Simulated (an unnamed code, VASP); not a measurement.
# Al30In10Ga10As20O41 (amorphous Al2O3 against InGaAs(110), -4 O): VASP beside the unnamed code, part 2 of 2

One calculation is typed for both programs; each brings its own data sets. How far apart do they land? Of the first pair: The structure shown is the start of the unnamed-code relaxation below; VASP solves that cell, so the two are compared at the walk's first step.

VASP 6.6.1 and the unnamed code.

So far. Step 3 (VASP: single point, PBE, start cell, pair 1): The run ends at a pressure of 1.70 GPa, with forces up to 1.9 eV/Å.

## 4. Side by side

Known differences besides the potentials themselves: the data sets hold 896 valence electrons in the unnamed code (on its default PAW (the set named soft_2) files) and 696 in VASP; the cutoff is 420 eV in the unnamed code and 520 eV in VASP (PREC = Accurate, projectors in real space). Total energies have different zeros and are not compared.

Forces on 10 of the 111 atoms, those with the largest forces and the largest differences (eV/Å; atoms numbered as in POSCAR):

| atom | unnamed code x, y, z | VASP x, y, z |
| --- | --- | --- |
| In3 | -0.061, -0.049, 0.394 | -0.034, -0.053, 0.374 |
| As21 | 0.161, 0.225, 0.315 | 0.224, 0.154, 0.414 |
| Al42 | 0.208, -1.694, -0.040 | 0.207, -1.686, -0.041 |
| Al57 | -0.568, 0.571, -1.142 | -0.553, 0.568, -1.140 |
| Al61 | 0.987, -0.724, 0.992 | 0.993, -0.735, 1.014 |
| Al66 | -0.286, -0.328, -1.307 | -0.283, -0.323, -1.307 |
| Al68 | 1.220, -0.185, -0.605 | 1.207, -0.178, -0.616 |
| O73 | 0.173, -0.134, 1.389 | 0.176, -0.123, 1.388 |
| O76 | -0.214, 0.507, 1.807 | -0.209, 0.503, 1.826 |
| O91 | -0.645, 0.183, -0.154 | -0.696, 0.234, -0.247 |

The forces differ by 13 meV/Å r.m.s., which is 3.5 % of the r.m.s. force of 0.390 eV/Å (both taken over all components).

## 5. The unnamed code: relaxation, PBE

This run makes the geometry at which the two programs are then compared. The cell compared in this pair holds 1924.15 Å³, against 1927.40 Å³ for the pair before.

The structure compared here is the end of the unnamed-code relaxation.

This is the run of step 2 again, met here at its other cell.

## 6. VASP: single point, PBE, cell relaxed in part, pair 2

The same cell, functional, mesh and smearing now go to VASP, with its own data sets.

Input file INCAR:

```
SYSTEM = Al30In10Ga10As20O41
PREC = Accurate
ENCUT = 600
EDIFF = 1E-06
NELM = 120
ISMEAR = -1
SIGMA = 0.025
LREAL = Auto
ALGO = Normal
GGA = PE
NBANDS = 432
LORBIT = 11
LWAVE = .FALSE.
LCHARG = .FALSE.
ISIF = 2
LASPH = .TRUE.
GGA_COMPAT = .FALSE.
EFERMI = MIDGAP
NCORE = 4
```

Input file POSCAR:

```
Al30In10Ga10As20O41
1.0
   11.9000000000      0.0000000000      0.0000000000
    0.0000000000      8.4145700000      0.0000000000
    0.0000000000      0.0000000000     19.2158930000
In As Ga Al O
10 20 10 30 41
Direct
    0.9575300000      0.0082000000      0.3822800000
    0.2324000000      0.2526000000      0.0455900000
    0.9695900000      0.9850900000      0.1575900000
    0.2141100000      0.2459700000      0.2666500000
    0.2356700000      0.7419900000      0.2586500000
    0.1732800000      0.7640800000      0.4578000000
    0.1773200000      0.2509700000      0.4714800000
    0.4890700000      0.5014900000      0.3936100000
    0.7100100000      0.7353800000      0.4774200000
    0.7459300000      0.2523800000      0.5122200000
    0.1055200000      0.9826100000      0.0421300000
    0.3626100000      0.7445200000      0.1393100000
    0.3542100000      0.2467800000      0.1599200000
    0.0945200000      0.9850000000      0.2714400000
    0.0859500000      0.5034900000      0.2659800000
    0.3437900000      0.2548600000      0.3816200000
    0.3535100000      0.7590100000      0.3781100000
    0.0790300000      0.5021500000      0.0591900000
    0.0626000000      0.0026900000      0.5128100000
    0.0418500000      0.5083300000      0.4751500000
    0.6259000000      0.0090600000      0.0614100000
    0.8286400000      0.7358900000      0.1552000000
    0.8522400000      0.2528800000      0.1730200000
    0.5861600000      0.0005000000      0.2639800000
    0.5939000000      0.4981000000      0.2690100000
    0.8257400000      0.2642400000      0.3773200000
    0.8335300000      0.7462600000      0.3632600000
    0.5937300000      0.4337900000      0.0613900000
    0.5977000000      0.0127200000      0.4703700000
    0.5871400000      0.4946300000      0.5172200000
[... 75 atom lines left out ...]
    0.7302200000      0.6872600000      0.6981800000
    0.2184700000      0.2332900000      0.6753000000
    0.8521700000      0.4489600000      0.6351900000
    0.8447500000      0.6249700000      0.8237500000
    0.1915400000      0.0787700000      0.8751000000
    0.7791900000      0.9338100000      0.8013800000
```

Input file KPOINTS:

```
Automatic mesh
0
Gamma
1 1 1
0 0 0
```

The projector-augmented-wave data sets are In_d, As, Ga_d, Al and O (PBE family, release 64).

Launch:

```sh
> mpirun -np 16 vasp_gam
```

Numbers of over 12 decimals in the logs are rounded to 6 here.

The program printed:

```text
[... set-up lines as in an earlier step ...]
 entering main loop
       N       E                     dE             d eps       ncg     rms          rms(c)
DAV:   1     0.138791882740E+05    0.13879E+05   -0.30912E+05   864   0.226E+03
DAV:   2     0.331264832009E+04   -0.10567E+05   -0.10021E+05   872   0.661E+02
DAV:   3    -0.124933429212E+03   -0.34376E+04   -0.31839E+04  1104   0.297E+02
DAV:   4    -0.699805728383E+03   -0.57487E+03   -0.56042E+03  1264   0.126E+02
[...]
DAV:  19    -0.653362891290E+03    0.63126E-07   -0.30488E-05  1032   0.154E-02    0.901E-03
DAV:  20    -0.653362893409E+03   -0.21189E-05   -0.17452E-05  1072   0.791E-03    0.384E-03
DAV:  21    -0.653362894076E+03   -0.66720E-06   -0.15423E-06   624   0.423E-03
   1 F= -.65336289E+03 E0= -.65336289E+03  d E =-.171829E-04
```

Hardware: 16 MPI ranks of AMD EPYC 7R43 (Zen 3), shared host.

Parts of OUTCAR (step 6):

```text
  FREE ENERGIE OF THE ION-ELECTRON SYSTEM (eV)
  ---------------------------------------------------
  free  energy   TOTEN  =      -653.3628940763 eV

  energy  without entropy=     -653.3628768934  energy(sigma->0) =     -653.36288548

[... 1 further part left out ...]
```

The run ends at a pressure of 0.20 GPa, with forces up to 0.12 eV/Å.

## 7. Differences

What differs besides the data sets and the points named for the pairs above, as far as they apply: the data sets hold 896 valence electrons in the unnamed code (on its default PAW (the set named soft_2) files) and 696 in VASP; the cutoff is 420 eV in the unnamed code and 600 eV in VASP (PREC = Accurate, projectors in real space). Total energies have different zeros and are not compared.

The two programs side by side:

| quantity | unnamed code | VASP | difference |
| --- | --- | --- | --- |
| pressure (GPa) | 0.26 | 0.20 | +0.06 |
| gap on the k mesh (eV) | 0.569 | 0.565 | +0.004 |

The largest component of a force difference here is 104 meV/Å. A gap on the mesh is an upper bound, since the band edges may lie between its points.

## 8. Summary of results

| Item | Value |
| --- | --- |
| r.m.s. force difference (single point, PBE, start cell, pair 1) | 3.5 % of the r.m.s. force |
| r.m.s. force difference (single point, PBE, cell relaxed in part, pair 2) | 12 meV/Å |

The r.m.s. force difference is 3.5 % of the r.m.s. force (single point, PBE, start cell, pair 1), beyond the 3 % picked in this series as the mark of a large difference. The data sets hold unlike numbers of valence electrons (896 in the unnamed code and 696 in VASP), so part of the differences may come from the potentials. What causes the difference of the single point, PBE, start cell, pair 1 pair stays open here. What causes the difference of the single point, PBE, cell relaxed in part, pair 2 pair stays open here. How closely two codes agree says nothing of how well the functional describes the real material.

[Lines on the potential files, build, host, timing and source positions are cut from VASP's logs without a mark.]

[Logs are printed without paths, hosts, clocks, repeated set-up lines and the standing remarks that a program may print on its own settings, such as how far it seeks lower states.]

[Hosts, paths, dates, database ids (printed as entryN), source tags and the programs' standing remarks are cut or masked in the printed files.]

[VASP runs that did not converge can be left out without a line of their own.]
